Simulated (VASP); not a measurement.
Consider the following.

```
Ho
1.0
    1.78227    -3.08698     0.00000
    1.78227     3.08698     0.00000
    0.00000     0.00000     5.47667
Ho
2
Cartesian
  1.78227   1.02899   1.36917
  1.78227  -1.02899   4.10750
```

These are rev-vdW-DF2, VASP's PBE PAW potentials (set 64) (plane waves; VASP) values and carry that method's errors. Run with 520 eV cut-off, 13×13×8 Γ-centred mesh, tetrahedra with Blöchl corrections, potentials Ho_3.

The 4f electrons are frozen in the core of the lanthanide potential, so the 4f levels and their magnetism are missing.

Question: The job: Ho (hcp), 2 atoms, rev-vdW-DF2, static run, 520 eV, 13×13×8 Γ-centred mesh. Roughly how much core time does it take on a busy server core?

Answer: About 70 core-seconds (one run on a shared machine, a rough figure). It had 105 irreducible k-points, 13 bands, up to 1653 plane waves and 13 electronic steps.

The crystal is elemental Ho, a metal, in the hcp structure. It was relaxed first.
